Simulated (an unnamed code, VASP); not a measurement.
# Ca4Mg4Si37B6O91 (glassy 77SiO2-6B2O3-8CaO-8MgO (mol %)) in two plane-wave programs, part 2 of 2

One calculation is typed for both programs; each brings its own data sets. How far apart do they land? Of the first pair: The structure shown is the start of the unnamed-code relaxation below; VASP solves that cell, so the two are compared at the walk's first step.

VASP 6.6.1 and the unnamed code.

So far. Step 3 (VASP: single point, PBE, start cell, pair 1): The run ends at a pressure of -4.32 GPa, with forces up to 0.53 eV/Å.

### 6. VASP: single point, PBE, relaxed atoms in a fixed cell, pair 2

Level of this step: PBE; plane waves and PAW (Si, B, Ca_sv, Mg, O) (VASP).

The same cell, functional and mesh now go to VASP, with its own data sets.

File INCAR:

```
SYSTEM = Ca4Mg4Si37B6O91
PREC = Accurate
ENCUT = 600
EDIFF = 1E-06
NELM = 120
ISMEAR = 0
SIGMA = 0.01
LREAL = Auto
ALGO = Normal
GGA = PE
NBANDS = 479
LORBIT = 11
LWAVE = .FALSE.
LCHARG = .FALSE.
ISIF = 2
LASPH = .TRUE.
GGA_COMPAT = .FALSE.
EFERMI = MIDGAP
```

File POSCAR:

```
Ca4Mg4Si37B6O91
1.0
   12.5706800000     -0.2407500000     -0.0855100000
   -0.2407500000     12.2087000000     -0.0893700000
   -0.0855100000     -0.0893700000     12.7927100000
Si B Ca Mg O
37 6 4 4 91
Direct
    0.3251400000      0.1650400000      0.4322800000
    0.2255100000      0.3340700000      0.5895600000
    0.9397600000      0.4833900000      0.3596400000
    0.0078900000      0.3745100000      0.0594800000
    0.6580100000      0.2675500000      0.1846100000
    0.7657200000      0.6130100000      0.0411500000
    0.0567400000      0.0962300000      0.8478600000
    0.3254500000      0.2840600000      0.9944600000
    0.2608500000      0.9861900000      0.5903500000
    0.2583900000      0.0056700000      0.2667400000
    0.6767800000      0.7946500000      0.1815300000
    0.7126500000      0.7883300000      0.6040800000
    0.1222600000      0.3322100000      0.8488900000
    0.5158200000      0.4533600000      0.9250800000
    0.4902400000      0.9008200000      0.2969700000
    0.3650900000      0.8847100000      0.7790600000
    0.9607000000      0.7656100000      0.0132900000
    0.1373300000      0.6448900000      0.3382200000
    0.7883700000      0.3722100000      0.6679200000
    0.5439500000      0.2708500000      0.3957100000
    0.6172900000      0.1832000000      0.6086200000
    0.4611500000      0.6795100000      0.8759300000
    0.9163700000      0.0161100000      0.4470800000
    0.8100000000      0.9589800000      0.0526500000
    0.7519400000      0.5540800000      0.4932500000
    0.2319900000      0.4375300000      0.1496300000
    0.3299500000      0.6626900000      0.0844000000
    0.9959800000      0.7023500000      0.7788800000
    0.1113600000      0.8707300000      0.4180300000
    0.5516400000      0.5141800000      0.3390100000
[... 106 atom lines left out ...]
    0.8270900000      0.8529700000      0.6146500000
    0.0123000000      0.4851300000      0.5989400000
    0.1701000000      0.0817700000      0.8982300000
    0.3315700000      0.8995400000      0.6525500000
    0.7798600000      0.3180800000      0.1758000000
    0.2430600000      0.1194800000      0.3397300000
```

File KPOINTS:

```
Automatic mesh
0
Gamma
1 1 1
0 0 0
```

PAW data sets: Si, B, Ca_sv, Mg and O (PBE family, release 64).

Launch:

```sh
$ export OMP_NUM_THREADS=3
$ mpirun -np 1 vasp_gam
```

Log:

```text
[... set-up lines as in an earlier step ...]
 entering main loop
       N       E                     dE             d eps       ncg     rms          rms(c)
DAV:   1     0.806095795013E+04    0.80610E+04   -0.48260E+05   966   0.175E+03
DAV:   2    -0.437801114738E+03   -0.84988E+04   -0.81948E+04  1181   0.414E+02
DAV:   3    -0.120821357596E+04   -0.77041E+03   -0.76529E+03  1140   0.135E+02
DAV:   4    -0.122852128344E+04   -0.20308E+02   -0.20213E+02  1164   0.224E+01
[...]
DAV:  17    -0.108304332918E+04   -0.13412E-04   -0.26271E-04  1156   0.316E-02    0.260E-02
DAV:  18    -0.108304332773E+04    0.14497E-05   -0.23099E-05  1132   0.824E-03    0.180E-02
DAV:  19    -0.108304332740E+04    0.32872E-06   -0.97172E-06  1012   0.799E-03
   1 F= -.10830433E+04 E0= -.10830433E+04  d E =0.000000E+00
```

Hardware: 1 × NVIDIA H100 80GB HBM3 (shared with other runs) with 1 MPI rank × 3 threads of AMD EPYC 7R13 (Zen 3), shared host.

OUTCAR, selected parts (step 6):

```text
  Total      -11.4743717    -16.1431758    -10.8164572      0.7132500      0.5406404     -0.1959457
  in kB       -9.3681877    -13.1800072     -8.8310370      0.5823291      0.4414029     -0.1599788
  external PRESSURE =     -10.4597440 kB  Pullay stress =       0.0000000 kB

 POSITION                                       TOTAL-FORCE (eV/Angst)
 -----------------------------------------------------------------------------------
      4.01053      1.89801      5.48748        -0.013473      0.055724     -0.007885
      2.70397      3.97158      7.49293        -0.041734      0.002111     -0.098961
[...]
5.47300      6.49487     10.86304         0.008045     -0.029012      0.018808
      9.18606     10.84922      1.76225        -0.016807     -0.018596      0.005274
      8.92139     11.89650     12.06925        -0.008159     -0.007439     -0.019098
      6.95516     11.72978      4.63237         0.001287     -0.013636     -0.001247
     12.00029      0.91026     11.81730        -0.020587      0.016359      0.003048
     10.16635     11.86101      9.63216        -0.012648      0.004309      0.001109
      5.43259      2.19233      4.77623         0.010121     -0.008183      0.005531
      4.98268      9.11692      9.95302        -0.008042      0.022625      0.007386
      2.76505      9.15054      0.93805         0.040893     -0.008781     -0.004670
     12.08728      9.68778      9.06811        -0.034149      0.008339     -0.015785
      9.06517      9.73184     10.61914         0.041558      0.009530      0.002413
[...]
-----------------------------------------------------------------------------------
    total drift:                                0.022486      0.006836     -0.025781

  FREE ENERGIE OF THE ION-ELECTRON SYSTEM (eV)
  ---------------------------------------------------
  free  energy   TOTEN  =     -1083.0433273984 eV

  energy  without entropy=    -1083.0433273984  energy(sigma->0) =    -1083.04332740

[... 1 part as in an earlier step ...]

[... 2 further parts left out ...]
[key lines of the parts left out:]
E-fermi :   3.4209
```

The run ends at a pressure of -1.05 GPa, with forces up to 0.13 eV/Å.

### 7. Comparison

What differs besides the data sets and the points named for the pairs above, as far as they apply: the data sets hold 792 valence electrons in the unnamed code (on its default PAW (the set named soft_2) files) and 760 in VASP; the cutoff is 420 eV in the unnamed code and 600 eV in VASP (PREC = Accurate, projectors in real space). Total energies have different zeros and are not compared.

The two programs side by side:

```
              quantity  unnamed  VASP  difference
        pressure (GPa)   -0.96  -1.05       +0.09
gap on the k mesh (eV)   3.158  3.134      +0.025
```

Forces on 7 of the 142 atoms, those with the largest forces and the largest differences (eV/Å; atoms numbered as in POSCAR):

```
atom         unnamed x, y, z           VASP x, y, z
 Si2   -0.013, 0.000, -0.022  -0.042, 0.002, -0.099
Si11  -0.007, -0.004, -0.001  -0.069, 0.030, -0.057
Si16   -0.006, 0.007, -0.009  0.055, -0.021, -0.084
 O56  -0.008, -0.010, -0.006  -0.095, 0.041, -0.070
 O64    0.009, -0.010, 0.019   0.058, -0.033, 0.092
O111    -0.012, 0.018, 0.001   -0.079, 0.078, 0.017
O129    0.003, -0.017, 0.006  0.078, -0.075, -0.039
```

The forces differ by 26 meV/Å r.m.s., which is 87.1 % of the r.m.s. force of 0.029 eV/Å (both taken over all components). A gap on the mesh is an upper bound, since the band edges may lie between its points.

### 8. Results

```
r.m.s. force difference (single point, PBE, start cell, pair 1)                    : 26 meV/Å
r.m.s. force difference (single point, PBE, relaxed atoms in a fixed cell, pair 2) : 26 meV/Å
```

In words: The r.m.s. force difference is 26 meV/Å (single point, PBE, start cell, pair 1), beyond the 12 meV/Å picked in this series as the mark of a large difference. The data sets hold unlike numbers of valence electrons (792 in the unnamed code and 760 in VASP), so part of the differences may come from the potentials. What causes the difference of the single point, PBE, start cell, pair 1 pair stays open here. What causes the difference of the single point, PBE, relaxed atoms in a fixed cell, pair 2 pair stays open here. How closely two codes agree says nothing of how well the functional describes the real material.

[Lines on the potential files, build, host, timing and source positions are cut from VASP's logs without a mark.]

[Logs are printed without paths, hosts, clocks, repeated set-up lines and the standing remarks that a program may print on its own settings, such as how far it seeks lower states.]

[Hosts, paths, dates, database ids (printed as entryN), source tags and the programs' standing remarks are cut or masked in the printed files.]

[VASP runs that did not converge can be left out without a line of their own.]
